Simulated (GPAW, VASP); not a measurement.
An input for GPAW (LDA (Perdew-Wang 92), GPAW PAW datasets LDA (gpaw-data 1.0.1)):

```
from ase import Atoms
from ase.units import GPa
from gpaw import GPAW

atoms = Atoms(['Mn', 'Mn', 'As', 'As'],
              cell=[[1.860000, -3.221614, 0.000000],
                    [1.860000, 3.221614, 0.000000],
                    [0.000000, 0.000000, 5.700000]],
              positions=[[0.000000, 0.000000, 2.850000],
                         [0.000000, 0.000000, 0.000000],
                         [1.860000, 1.073872, 1.425000],
                         [1.860000, -1.073872, 4.275000]],
              pbc=True)

atoms.set_initial_magnetic_moments([3.5, 3.5, 0.0, 0.0])

calc = GPAW(spinpol=True,
            mode={'name': 'pw', 'ecut': 800},
            xc='LDA',
            kpts=(5, 5, 3),
            occupations={'name': 'methfessel-paxton', 'width': 0.05, 'order': 0},
            nbands=-10,
            symmetry={'symmorphic': False, 'tolerance': 0.0005},
            maxiter=120,
            txt='-')

atoms.calc = calc

energy = atoms.get_potential_energy()
print('Energy (eV):', round(energy, 6))
forces = atoms.get_forces()
print('Forces (eV/Ang):')
print(forces.round(5))
stress = atoms.get_stress()
print('Stress (GPa, Voigt):', (stress / GPa).round(4))
```

Q: Write the VASP files for the same calculation.

A: One set of files that does it:

File KPOINTS:
```
kpoints
0
Gamma
  5 5 3
0 0 0
```

**POSCAR**
```
MnAs
11.40
  0.1631578947  -0.2825977193   0.0000000000
  0.1631578947   0.2825977193   0.0000000000
  0.0000000000   0.0000000000   0.5000000000
Mn As
2 2
Cartesian
  0.0000000000   0.0000000000   0.2500000000
  0.0000000000   0.0000000000   0.0000000000
  0.1631578947   0.0941994282   0.1250000000
  0.1631578947  -0.0941994282   0.3750000000
```

INCAR:
```
# general
SYSTEM  = MnAs
PREC    = Accurate
ENCUT   = 300
LREAL   = .FALSE.
LASPH   = .TRUE.   # aspherical one-centre terms

# electronic loop
EDIFF   = 1E-6   # SCF stop (eV)
NELM    = 100   # most electronic steps
ALGO    = Normal   # blocked Davidson
LMAXMIX = 4   # l cut-off of mixed one-centre charges

# smearing
ISMEAR  = 0   # Gaussian
SIGMA   = 0.05   # width (eV)

# spin
ISPIN   = 2   # spin-polarised
MAGMOM  = 2*3.5 2*0.0

# ions
ISIF    = 2   # forces and stress, cell fixed

# output
LWAVE   = .FALSE.
LCHARG  = .FALSE.
LORBIT  = 11
```

POTCAR, in this order: Mn_pv As (LDA.64 set). Program: vasp_std.

Both are inputs of real runs that ended normally. What can't carry over is the choice of potentials or basis and its cut-off, and each code's defaults.

VASP's LDA is the Perdew-Zunger fit; the other code's may be Perdew-Wang, which differs slightly.

The structure is a typed MnAs crystal (P6_3/mmc). The cell was not relaxed at this level, and it may have been scaled.
